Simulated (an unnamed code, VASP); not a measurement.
# Cross-check of CuF between VASP and the unnamed code

Aim: how closely do two programs agree when they are given the same cell, functional and k mesh? The cell is generated by rule, not measured, and may not be a known phase. The cell is taken from a series of runs on this material, whose earlier steps may have relaxed or scaled it; both programs get it as it stands.

Program: the unnamed code. Level of theory: plane waves, with VASP 6.6.1 beside it; single point at r2SCAN. Results are calculated unless marked as measured.

The structure was built from a prototype and need not be the compound's stable phase.

**1. Starting point**

The structure is orthorhombic, space group Cmme (No. 67). The conventional cell has a = 5.477 Å, b = 10.954 Å, c = 2.738 Å, α = 90.00°, β = 90.00°, γ = 90.00°. Cu has 4 F at 2.08 Å nearest. Nearest to Cu lie 4 F at 2.08 Å. F has 4 Cu at 2.08 Å nearest. Farther neighbours and most contacts between anions are not listed.

**2. VASP: single point, r2SCAN**

With cell and atoms fixed, the geometry can't cause a difference; cores, projectors, grids and the points listed under the comparison can.

Lines of VASP's logs that name or quote its potential files are left out.

Contents of INCAR:

```
SYSTEM = CuF
PREC = Accurate
ENCUT = 660
EDIFF = 1E-06
NELM = 120
ISMEAR = 1
SIGMA = 0.15
LREAL = .FALSE.
ALGO = Normal
METAGGA = R2SCAN
LASPH = .TRUE.
NBANDS = 44
LORBIT = 11
LWAVE = .FALSE.
LCHARG = .FALSE.
ISIF = 2
GGA_COMPAT = .FALSE.
LMIXTAU = .TRUE.
KPAR = 2
```

Contents of POSCAR:

```
CuF
1.0
   -2.7384665451      0.0000000000      0.0000000000
    0.0000000000      0.0000000000     -5.4769330902
    0.0000000000     -5.4769330902     -2.7384665451
Cu F
4 4
Direct
    0.0000000000      0.7500000000      0.5000000000
    0.0000000000      0.2500000000      0.5000000000
    0.0000000000      0.5000000000      0.0000000000
    0.0000000000      0.0000000000      0.0000000000
    0.2808992770      0.6250000000      0.2500000000
    0.7191007230      0.1250000000      0.2500000000
    0.7191007230      0.3750000000      0.7500000000
    0.2808992770      0.8750000000      0.7500000000
```

Contents of KPOINTS:

```
Automatic mesh
0
Gamma
12 6 6
0 0 0
```

PAW data sets: Cu and F (PBE family, release 64).

The run is started by

```console
> mpirun -np 2 vasp_std
```

Numbers of over 12 decimals in the logs are rounded to 6 here.

The log of the run:

```text
[banner, memory and clock lines left out]
running    2 mpi-ranks, on    1 nodes
 distrk:  each k-point on    1 cores,    2 groups
 distr:  one band on    1 cores,    1 groups

 POSCAR found type information on POSCAR CuF
 POSCAR found :  2 types and       8 ions
|                                                                             |
|               ----> ADVICE to this user running VASP <----                  |
|                                                                             |
|     You enforced a specific xc type in the INCAR file but a different       |
|     [... a line on the potential file left out ...]
|     I HOPE YOU KNOW WHAT YOU ARE DOING!                                     |
|                                                                             |

 LDA part: xc-table for (None), standard interpolation
 POSCAR, INCAR and KPOINTS ok, starting setup
 FFT: planning ... GRIDC
 FFT: planning ... GRID_SOFT
 FFT: planning ... GRID
 WAVECAR not read
 entering main loop
       N       E                     dE             d eps       ncg     rms          rms(c)
DAV:   1     0.994885185870E+03    0.99489E+03   -0.40029E+04  8280   0.322E+03
DAV:   2     0.133812950608E+03   -0.86107E+03   -0.82074E+03  8036   0.675E+02
DAV:   3    -0.655093305661E+02   -0.19932E+03   -0.19231E+03  9572   0.322E+02
DAV:   4    -0.816478126477E+02   -0.16138E+02   -0.15745E+02 12172   0.100E+02
DAV:   5    -0.818921022372E+02   -0.24429E+00   -0.24352E+00 11960   0.157E+01    0.117E+01
DAV:   6    -0.689969942679E+02    0.12895E+02   -0.34804E+01 11224   0.990E+01    0.977E+00
DAV:   7    -0.616580050560E+02    0.73390E+01   -0.78461E+00 10788   0.576E+01    0.407E+00
DAV:   8    -0.618532443862E+02   -0.19524E+00   -0.22061E+00 10780   0.326E+01    0.221E+00
DAV:   9    -0.630991057286E+02   -0.12459E+01   -0.12931E+00 10776   0.237E+01    0.116E+00
DAV:  10    -0.628270702388E+02    0.27204E+00   -0.22325E-01 11476   0.916E+00    0.598E-01
DAV:  11    -0.619478052398E+02    0.87926E+00   -0.89897E-01  9536   0.100E+01    0.115E+00
DAV:  12    -0.626748931653E+02   -0.72709E+00   -0.17000E-01 10104   0.396E+00    0.814E-01
DAV:  13    -0.630210108902E+02   -0.34612E+00   -0.55814E-02  9000   0.200E+00    0.627E-01
DAV:  14    -0.630808560692E+02   -0.59845E-01   -0.43470E-02 11240   0.270E+00    0.161E-01
DAV:  15    -0.630907200583E+02   -0.98640E-02   -0.30322E-03 10528   0.765E-01    0.172E-01
DAV:  16    -0.630906871578E+02    0.32901E-04   -0.27091E-03 10844   0.666E-01    0.933E-02
DAV:  17    -0.630906262901E+02    0.60868E-04   -0.42191E-04 11552   0.323E-01    0.269E-02
DAV:  18    -0.630907262645E+02   -0.99974E-04   -0.91441E-05 12264   0.103E-01    0.138E-02
DAV:  19    -0.630907249788E+02    0.12858E-05   -0.83193E-06 10112   0.349E-02    0.880E-03
DAV:  20    -0.630907216526E+02    0.33262E-05   -0.36230E-06  7628   0.329E-02    0.392E-03
DAV:  21    -0.630907295666E+02   -0.79139E-05   -0.33805E-06  6640   0.241E-02    0.249E-03
DAV:  22    -0.630907288279E+02    0.73866E-06   -0.99210E-07  4520   0.133E-02
   1 F= -.63090729E+02 E0= -.63095713E+02  d E =0.149515E-01
```

From OUTCAR (step 2):

```text
ion  position               nearest neighbor table
   1  0.000  0.750  0.500-   5 2.08   6 2.08   7 2.08   8 2.08   2 2.74   3 2.74   4 2.74   2 2.74

  LATTYP: Found a base centered orthorhombic cell.
 ALAT       =     5.4769330902
 B/A-ratio  =     2.0000000000
 C/A-ratio  =     0.5000000000

 Subroutine GETGRP returns: Found  8 space group operations
 (whereof  4 operations were pure point group operations)

The static configuration has the point symmetry C_2h.
 The point group associated with its full space group is D_2h.

 Found     91 irreducible k-points:

   k-points           NKPTS =     91   k-points in BZ     NKDIM =     91   number of bands    NBANDS=     44

   dimension x,y,z NGX =    24 NGY =   48 NGZ =   54
   dimension x,y,z NGXF=    48 NGYF=   96 NGZF=  108

   ENCUT  =  660.0 eV  48.51 Ry    6.96 a.u.   5.74 11.47 12.83*2*pi/ulx,y,z

   NELECT =      72.0000    total number of electrons

 k-points in reciprocal lattice and weights: Automatic mesh
   0.00000000  0.00000000  0.00000000       0.002
   0.08333333  0.00000000  0.00000000       0.005
   0.16666667  0.00000000  0.00000000       0.005
   0.25000000  0.00000000  0.00000000       0.005
   0.33333333  0.00000000  0.00000000       0.005
   0.41666667  0.00000000  0.00000000       0.005
   0.50000000  0.00000000  0.00000000       0.002
   0.00000000  0.16666667  0.00000000       0.009
   0.08333333  0.16666667  0.00000000       0.019
[...]
0.41666667  0.00000000  0.50000000       0.005
   0.50000000  0.00000000  0.50000000       0.002

 average (electrostatic) potential at core
       1 -69.6772       2 -69.6772       3 -69.9254       4 -69.9254       5 -79.9587
       6 -79.9587       7 -79.9587       8 -79.9587

 E-fermi :   5.4133

 k-point     1 :       0.0000    0.0000    0.0000
  band No.  band energies     occupation
    ...
     32       4.8446      2.00000
     33       4.8619      2.00000
     34       4.8829      2.00001
     35       4.9768      2.00031
     36       5.0431      2.00267
     37       5.5158      0.09207
     38      10.2266      0.00000
     39      10.4084      0.00000
     40      10.4548      0.00000
     41      10.6086      0.00000
    ...

 k-point     2 :       0.0833    0.0000    0.0000
  band No.  band energies     occupation
    ...
     32       4.8394      2.00000
     33       4.8609      2.00000
     34       4.9166      2.00003
     35       5.0446      2.00279
     36       5.0724      2.00602
     37       5.5024      0.16555
     38      10.4304      0.00000
     39      10.4808      0.00000
     40      10.4876      0.00000
     41      10.5897      0.00000
    ...

 k-point     3 :       0.1667    0.0000    0.0000
  band No.  band energies     occupation
    ...
     32       4.8297      2.00000
     33       4.8573      2.00000
     34       5.0579      2.00407
     35       5.1392      2.02679
     36       5.2899      1.99120
     37       5.4650      0.45385
     38      10.5056      0.00000
     39      10.5504      0.00000
     40      10.5704      0.00000
     41      11.1969      0.00000
    ...

  Total        2.7458127      7.6043309      7.3172873      0.0000000      0.0000000      0.0000000
  in kB       53.5548957    148.3164352    142.7178771      0.0000000      0.0000000      0.0000000
  external PRESSURE =     114.8630694 kB  Pullay stress =       0.0000000 kB

  energy-cutoff  :      660.00
  volume of cell :       82.15
      direct lattice vectors                 reciprocal lattice vectors
    -2.738466545  0.000000000  0.000000000    -0.365167872  0.000000000  0.000000000
     0.000000000  0.000000000 -5.476933090     0.000000000  0.091291968 -0.182583936
     0.000000000 -5.476933090 -2.738466545     0.000000000 -0.182583936  0.000000000

 POSITION                                       TOTAL-FORCE (eV/Angst)
 -----------------------------------------------------------------------------------
      0.00000     -2.73847     -5.47693         0.000000      0.000000      0.000000
      0.00000     -2.73847     -2.73847         0.000000      0.000000      0.000000
      0.00000      0.00000     -2.73847         0.000000      0.000000      0.000000
      0.00000      0.00000      0.00000         0.000000      0.000000     -0.000000
     -0.76923     -1.36923     -4.10770        -0.269876      0.060516     -0.000000
     -1.96923     -1.36923     -1.36923         0.269876      0.060516     -0.000000
     -1.96923     -4.10770     -4.10770         0.269876     -0.060516     -0.000000
     -0.76923     -4.10770     -6.84617        -0.269876     -0.060516     -0.000000
 -----------------------------------------------------------------------------------
    total drift:                                0.000000      0.000000     -0.000000

  FREE ENERGIE OF THE ION-ELECTRON SYSTEM (eV)
  ---------------------------------------------------
  free  energy   TOTEN  =       -63.0907288279 eV

  energy  without entropy=      -63.1056803630  energy(sigma->0) =      -63.09571267

 total charge
# of ion       s       p       d       tot
------------------------------------------
    1        0.233   0.212   9.463   9.908
    2        0.233   0.212   9.463   9.908
    3        0.249   0.205   9.440   9.894
    4        0.249   0.205   9.440   9.894
    5        1.747   4.349   0.000   6.096
    6        1.747   4.349   0.000   6.096
    7        1.747   4.349   0.000   6.096
    8        1.747   4.349   0.000   6.096
--------------------------------------------------
tot          7.950  18.232  37.807  63.988

[... 3 further parts left out ...]
```

This run has no spin polarisation, although Cu can carry a moment. The PAW data sets were made with PBE, which is usual practice but a small mismatch for other functionals. Oxides and halides of Cu are often magnetic insulators, and a metal at this level, without U or exact exchange, may be an artefact.

**3. The unnamed code: single point, r2SCAN**

The unnamed code runs on its default PAW (the set named soft_2) files.

The same cell, functional, mesh and smearing now go to the unnamed code, which takes its cutoff from its data sets.

Contents of input.yaml:

```yaml
crystal:
  lattice:
    - [-2.7384665451, 0.0, 0.0]
    - [0.0, 0.0, -5.4769330902]
    - [0.0, -5.4769330902, -2.7384665451]
  atoms:
    - { symbol: Cu, position: [0.0, 0.75, 0.5] }
    - { symbol: Cu, position: [0.0, 0.25, 0.5] }
    - { symbol: Cu, position: [0.0, 0.5, 1.0] }
    - { symbol: Cu, position: [0.0, 1.0, 1.0] }
    - { symbol: F, position: [0.280899277, 0.625, 0.25] }
    - { symbol: F, position: [0.719100723, 0.125, 0.25] }
    - { symbol: F, position: [0.719100723, 0.375, 0.75] }
    - { symbol: F, position: [0.280899277, 0.875, 0.75] }
kpoints:
  mp_grid: { grid: [12, 6, 6] }
hamiltonian:
  xc: r2scan
scf:
  occupations: { method: methfessel_paxton, width: 0.15 }
output:
  forces: true
  stress: true
  eigenvalues: true
```

The run is started by

```console
> dft run input.yaml --threads 4 --pin off --max-ram 7168MiB --backend cpu --events-out ev --progress --plain --runs-dir out
```

The log of the run:

```text
Engine: dft, aarch64-unknown-linux-gnu
Pseudopotentials: kind: paw
Pseudopotential: Cu, paw, valence charge 19, recommended cutoff 500 eV (meta_gga), Cu.paw
Pseudopotential: F, paw, valence charge 7, recommended cutoff 500 eV (meta_gga), F.paw
Functional definition: r2SCAN
  parameter k0 = 0.174
  parameter k1 = 0.065
  parameter a1 = 4.9479
  exchange = r2scan_x(k0 = k0, k1 = k1, a1 = a1)
  correlation = r2scan_c
Crystal: 8 atoms, lattice volume = 82.145 Å³
Basis set: ecut = 500 eV, 2031 PW (Γ), exchange–correlation on 80×160×180 points (64 copies of the dense FFT grid, shifted against one another)
Bands: 63, of which v1, the nominal top of the filled ones, is band 52 counted from 1 (51 counted from 0)
Symmetry: 8 space group operations
Space group: Cmme (ITA 67), of the structure as read, at distance tolerance 4.3e-5 Å
k-points: 91 of 432
Non-local potential: Cu, projectors of the file, l = 0: 3, l = 1: 2, l = 2: 3, l = 3: 1
Non-local potential: F, projectors of the file, l = 0: 2, l = 1: 2, l = 2: 1
PAW form: soft (Blöchl's): semilocal exchange-correlation on the pseudo side does not see the compensation charge
PAW frozen core: Cu, regenerated for the run's functional (the file was generated under x = pbe(κ = 0.804, μ = 0.219515), c = pbe(β = 0.066725))
PAW frozen core: F, regenerated for the run's functional (the file was generated under x = pbe(κ = 0.804, μ = 0.219515), c = pbe(β = 0.066725))
PAW one-centre angular grid: Cu, 590 points (default); XC on 160 Gauss nodes
PAW one-centre angular grid: F, 302 points (default); XC on 160 Gauss nodes
Initial density: superposition of atomic densities (neutral atoms: chi_scale 0, normalization atom), corrected by the library's trained network
Initial wavefunctions: pseudopotential atomic-orbital guess
Functional: x = r2scan, c = r2scan; τ floored in thin density (d = 2e-4 eV/Å³)
SCF iter   1: F=—  HF=-29759.800857 eV  |F-HF|=—  |Δ(HF+E_count)|=         —  Δρ=4.46e-2  dr2=9.11e-1  dr2_τ=9.24e-2  ethr=1.77e-3  ⟨swp⟩=5.0  Hψ=18116  notcnv=0  defer=19
preconditioner: auto → Kerker (q_TF=auto, 2.838 Å⁻¹)  [metal: Δε(μ)=0.028 eV  Ē_g=13.815 eV  σ=0.150 eV  W_gap=0.15  n_scr=32 (ndim 8)  ℏωp=34.8 eV  f_vac=0.000  D(μ)=2.72/eV (n_scr^D=16)]
SCF iter   2: F=—  HF=-29759.744293 eV  |F-HF|=—  |Δ(HF+E_count)|=   5.66e-2  S|Δr|=    0.00e0  Δρ=1.18e-2  dr2=5.15e-2  dr2_τ=1.32e-2  ethr=8.76e-4  ⟨swp⟩=2.0  Hψ=8985  notcnv=0  defer=480
SCF iter   3: F=—  HF=-29759.692835 eV  |F-HF|=—  |Δ(HF+E_count)|=   5.15e-2  S|Δr|=    0.00e0  Δρ=1.18e-2  dr2=7.70e-2  dr2_τ=1.23e-3  ethr=4.96e-5  ⟨swp⟩=2.0  Hψ=10505  notcnv=0  defer=480
SCF iter   4: F=—  HF=-29759.676870 eV  |F-HF|=—  |Δ(HF+E_count)|=   1.60e-2  S|Δr|=    0.00e0  Δρ=4.11e-3  dr2=1.16e-2  dr2_τ=4.08e-4  ethr=4.96e-5  ⟨swp⟩=2.0  Hψ=7479  notcnv=0  defer=476
SCF iter   5: F=—  HF=-29759.674913 eV  |F-HF|=—  |Δ(HF+E_count)|=   1.96e-3  S|Δr|=    0.00e0  Δρ=1.97e-3  dr2=1.74e-3  dr2_τ=6.97e-5  ethr=1.11e-5  ⟨swp⟩=2.0  Hψ=7070  notcnv=0  defer=476
SCF iter   6: F=—  HF=-29759.675434 eV  |F-HF|=—  |Δ(HF+E_count)|=   5.21e-4  S|Δr|=    0.00e0  Δρ=7.38e-4  dr2=3.17e-4  dr2_τ=1.86e-5  ethr=1.67e-6  ⟨swp⟩=2.0  Hψ=7081  notcnv=0  defer=476
SCF iter   7: F=—  HF=-29759.675542 eV  |F-HF|=—  |Δ(HF+E_count)|=   1.08e-4  S|Δr|=    0.00e0  Δρ=2.18e-4  dr2=6.88e-5  dr2_τ=1.81e-6  ethr=3.05e-7  ⟨swp⟩=2.1  Hψ=6963  notcnv=0  defer=476
SCF iter   8: F=—  HF=-29759.675507 eV  |F-HF|=—  |Δ(HF+E_count)|=   3.44e-5  S|Δr|=    0.00e0  Δρ=8.74e-5  dr2=1.67e-5  dr2_τ=1.73e-7  ethr=6.62e-8  ⟨swp⟩=2.5  Hψ=7892  notcnv=0  defer=476
SCF iter   9: F=—  HF=-29759.675504 eV  |F-HF|=—  |Δ(HF+E_count)|=   2.93e-6  S|Δr|=    0.00e0  Δρ=3.80e-5  dr2=1.68e-6  dr2_τ=7.18e-8  ethr=1.61e-8  ⟨swp⟩=2.5  Hψ=7649  notcnv=0  defer=476
SCF iter  10: F=—  HF=-29759.675504 eV  |F-HF|=—  |Δ(HF+E_count)|=   3.01e-7  S|Δr|=    0.00e0  Δρ=1.70e-5  dr2=2.29e-7  dr2_τ=9.96e-9  ethr=1.62e-9  ⟨swp⟩=2.1  Hψ=7012  notcnv=0  defer=476
SCF iter  11: F=-29759.675504 eV  HF=-29759.675504 eV  |F-HF|=5.70e-8  |Δ(HF+E_count)|=   3.40e-9  S|Δr|=    0.00e0  Δρ=8.94e-6  dr2=3.86e-8  dr2_τ=2.05e-9  ethr=9.62e-11  ⟨swp⟩=8.5  Hψ=25093  notcnv=0
SCF 1 converged in 11 iterations: F = -29759.675504 eV  dr2 = 3.86e-8
  greatest PAW one-centre occupation: 1.001 electrons in one spin orbital (limit 2), on the Cu atom at site 1 (counted from 0), in its partial waves of l = 1
SCF converged after 11 iterations
Stability not checked: this state was not tested for a lower state beside it, because cold or Methfessel-Paxton smearing, or corrected tetrahedra, fill the levels in a way that the test cannot read (fill_not_monotonic; see scf.lower_state_search)
Free energy (F): -29759.675504 eV
Harris-Foulkes:  -29759.675504 eV  (|F-HF|=5.70e-8)
Internal energy: -29759.690231 eV  (E = F + TS)
E sigma→0 (E₀):  -29759.679186 eV
Entropy (-TS):   0.014727 eV (1.841 meV/atom)
Fermi energy:    11.852744 eV
--- Per-component energies (eV) ---
  E_band       = -1804.500984
  E_kinetic    = 2039.214881
  E_local      = -20007.859707  (includes V_loc(G=0)·N_el)
  E_nonlocal   = 1971.653846
  E_hartree    = 8731.684173
  E_xc         = -640.518433
  E_vxc        = -941.566084  (∫ρ·V_xc dr)
  E_paw        = -7606.723264  (= ΣΔE_a)
  E_vpaw       = -2394.581494  (= ΣTr[D̂ρ^β])
  E_aug_tail   = 0.004410  (compensation charges beyond the density's cutoff)
  E_vtau       = 65.292869  (kinetic-family band-sum trace: ∫τ·v_τ [+ j·A + Jᵃ·Aᵃ] dr)
  E_ewald      = -14245.816139
  E_core_change = -1.329998  (= ΣΔE_core)
  E_smearing   = 0.014727  (= −TS)
  E_closure    = -0.000000  (closes the sum)
  Σ components = -29759.675504   (vs F -29759.675504, Δ=0.00e0)
--- Forces (eV/Å), atoms counted from 1 ---
  atom   1  Cu     0.00000000     0.00000000     0.00000000
  atom   2  Cu     0.00000000    -0.00000000     0.00000000
  atom   3  Cu     0.00000000     0.00000000     0.00000000
  atom   4  Cu     0.00000000     0.00000000     0.00000000
  atom   5  F     -0.22074048     0.05601485    -0.00000000
  atom   6  F      0.22074048     0.05601485     0.00000000
  atom   7  F      0.22074048    -0.05601485     0.00000000
  atom   8  F     -0.22074048    -0.05601485    -0.00000000
  max |Σ_I F_I| component: 5.55e-17 eV/Å
--- Stress (GPa, compression-positive) ---
        5.634193       0.000000       0.000000
        0.000000      14.321218       0.000000
        0.000000       0.000000      13.785767
  P = ⅓ Tr σ = 11.2471 GPa (112.471 kbar)
--- Band table (eV; the first three rows and the last of 91) ---
  k-point 0: bands = [... 48 lower, 11.2902, 11.3229, 11.4228, 11.4878, 11.9540, 16.6952, 16.8712, 16.9196, ... 7 higher]
  k-point 1: bands = [... 48 lower, 11.3095, 11.3721, 11.5533, 11.5787, 11.9022, 15.3869, 16.7958, 17.0047, ... 7 higher]
  k-point 2: bands = [... 48 lower, 11.3726, 11.4584, 11.7525, 11.7698, 12.0651, 14.0901, 16.7364, 16.7756, ... 7 higher]
  k-point 90: bands = [... 48 lower, 11.4680, 11.5353, 11.5750, 11.7371, 16.4573, 16.5748, 17.1777, 17.4014, ... 7 higher]
```

Wall time 15 s (4 threads of Arm Neoverse V1, shared host).

The run ends at a pressure of 11.25 GPa, with forces up to 0.23 eV/Å.

**4. Side by side**

Known differences besides the PAW data sets themselves: VASP keeps PBE cores, the unnamed code makes them for the functional; the data sets differ in valence electrons: 104 a cell in the unnamed code, 72 in VASP; the data sets hold 104 valence electrons in the unnamed code (default PAW (the set named soft_2) files) and 72 in VASP; the cutoff is 500 eV in the unnamed code and 660 eV in VASP. Total energies have different zeros and are not compared.

Compared:

```csv
quantity,unnamed code,VASP,difference
pressure (GPa),11.25,11.49,-0.24
```

Forces (eV/Å; atoms numbered as in POSCAR):

```csv
atom,"unnamed code x, y, z","VASP x, y, z"
Cu1,"0.000, 0.000, 0.000","0.000, 0.000, 0.000"
Cu2,"0.000, 0.000, 0.000","0.000, 0.000, 0.000"
Cu3,"0.000, 0.000, 0.000","0.000, 0.000, 0.000"
Cu4,"0.000, 0.000, 0.000","0.000, 0.000, 0.000"
F5,"-0.221, 0.056, 0.000","-0.270, 0.061, 0.000"
F6,"0.221, 0.056, 0.000","0.270, 0.061, 0.000"
F7,"0.221, -0.056, 0.000","0.270, -0.061, 0.000"
F8,"-0.221, -0.056, 0.000","-0.270, -0.061, 0.000"
```

The forces differ by 20 meV/Å r.m.s., which is 17.8 % of the r.m.s. force of 0.11 eV/Å (both taken over all components).

**5. Further runs**

The difference is large enough to ask for its cause, so further runs change the set-up of one program at a time, as the table lists.

```csv
run,r.m.s. force difference (meV/Å)
as above,20
VASP with the data sets Cu_sv_GW and F and a cutoff of 770 eV,3.2
```

**6. Summary of results**

```
r.m.s. force difference (single point, r2SCAN) : 20 meV/Å
```

The r.m.s. force difference is 20 meV/Å (single point, r2SCAN), beyond the 12 meV/Å picked in this series as the mark of a large difference. For single point, r2SCAN: with VASP with the data sets Cu_sv_GW and F and a cutoff of 770 eV the r.m.s. force difference shrinks in size, from 20 to 3.2 meV/Å. Differences of this kind measure data sets and numerical settings, not the functional's error against experiment.

[Lines on the potential files, build, host, timing and source positions are cut from VASP's logs without a mark.]

[Logs are printed without paths, hosts, clocks, repeated set-up lines and the standing remarks that a program may print on its own settings, such as how far it seeks lower states.]

[Hosts, paths, dates, database ids (printed as entryN), source tags and the programs' standing remarks are cut or masked in the printed files.]
